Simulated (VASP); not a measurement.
# Settings for CS₂: excitations by TDDFT

CS₂, molecule in box, 3 atoms in the cell. HSE06, TDDFT by the Casida equation; PAW potentials S, C (PBE set). VASP 6.6.1.

Wanted: first excitation within 0.05 eV.

Kernel: hybrid exchange.

POSCAR of the starting run:
```
CS2
1.0
   11.7000000000      0.0000000000      0.0000000000
    0.0000000000     11.7000000000      0.0000000000
    0.0000000000      0.0000000000     11.7000000000
S C
2 1
Direct
    0.6159829094      0.4866666667      0.5623162410
    0.3840170940      0.5133333333      0.4376837590
    0.4999999966      0.5000000000      0.5000000000
```

The series start from Conduction bands in the pairs: 36; Valence bands in the pairs: 6; Vacuum around the molecule (Å): 9; Plane-wave cutoff (eV): 400. Each series keeps the choices made before it, and each single choice may use up half of a tolerance. Times cover all steps of a run.

## Conduction bands in the pairs

| Conduction bands in the pairs | First excitation (eV) | Time (s) |
|---|---|---|
| 4 | 3.988 | 147 |
| 12 | 3.984 | 147 |
| 24 | 3.983 | 148 |
| 36 | 3.981 | 150 |
| 60 | 3.979 | 220 |
| 100 (reference) | 3.975 | 301 |

Chosen: 4, the loosest value from which every tighter one stays within half of the tolerance.

## Valence bands in the pairs

| Valence bands in the pairs | First excitation (eV) | Time (s) |
|---|---|---|
| 1 | 4.132 | 148 |
| 3 | 3.988 | 148 |
| 6 (reference) | 3.988 | 147 |

Chosen: 3.

## Vacuum around the molecule (Å)

| Vacuum around the molecule (Å) | First excitation (eV) | Time (s) |
|---|---|---|
| 6 | 4.001 | 76 |
| 9 | 3.988 | 148 |
| 12 (reference) | 3.988 | 451 |

Chosen: 6.

## Plane-wave cutoff (eV)

| Plane-wave cutoff (eV) | First excitation (eV) | Time (s) |
|---|---|---|
| 280 | 4.037 | 30 |
| 340 | 4.009 | 41 |
| 400 | 4.001 | 76 |
| 480 (reference) | 3.999 | 60 |

Chosen: 340.

## All choices together

| Input | First excitation (eV) |
|---|---|
| one pair of orbitals (naive) | 7.132 |
| chosen settings | 4.009 |
| reference settings throughout | 3.977 |

The tolerance is met.

## The input

INCAR.step1:
```
PREC = Accurate
ENCUT = 340
ISMEAR = 0
SIGMA = 0.02
EDIFF = 1E-5
LASPH = True
LWAVE = True
LCHARG = False
NBANDS = 48
```

INCAR.step2:
```
PREC = Accurate
ENCUT = 340
ISMEAR = 0
SIGMA = 0.02
EDIFF = 1E-7
LASPH = True
LWAVE = True
LCHARG = False
LOPTICS = True
ALGO = Normal
NBANDS = 48
NEDOS = 2000
CSHIFT = 0.1
GGA = PE
LHFCALC = True
HFSCREEN = 0.2
ISTART = 1
PRECFOCK = Fast
```

INCAR.step3:
```
PREC = Accurate
ENCUT = 340
ISMEAR = 0
SIGMA = 0.02
EDIFF = 1E-7
LASPH = True
LWAVE = False
LCHARG = False
ALGO = TDHF
NBANDS = 48
NBANDSO = 3
NBANDSV = 4
IBSE = 2
NBSEEIG = 6
LHARTREE = True
LADDER = True
LFXC = True
ENCUTGW = 150
GGA = PE
LHFCALC = True
HFSCREEN = 0.2
ISTART = 1
PRECFOCK = Fast
ANTIRES = 0
OMEGAMAX = 25
CSHIFT = 0.15
NOMEGA = 1000
```

KPOINTS:
```
k-points
0
Gamma
  1 1 1
```

POSCAR:
```
CS2
1.0
    8.7000000000      0.0000000000      0.0000000000
    0.0000000000      8.7000000000      0.0000000000
    0.0000000000      0.0000000000      8.7000000000
S C
2 1
Direct
    0.6559770161      0.4820689655      0.5838046000
    0.3440229885      0.5179310345      0.4161954000
    0.4999999954      0.5000000000      0.5000000000
```

Commands (each step's output is kept before the next begins):
```
cat potpaw_PBE.64/S/POTCAR potpaw_PBE.64/C/POTCAR > POTCAR
cp INCAR.step1 INCAR
mpirun -np 4 vasp_gam > vasp.out
cp INCAR.step2 INCAR
mpirun -np 4 vasp_gam > vasp.out
cp INCAR.step3 INCAR
mpirun -np 4 vasp_gam > vasp.out
```

The chosen input took VASP 6.6.1 41 s on 4 cores (Intel Xeon Platinum 8259CL @ 2.50GHz (Skylake/Cascade Lake)), a shared host.
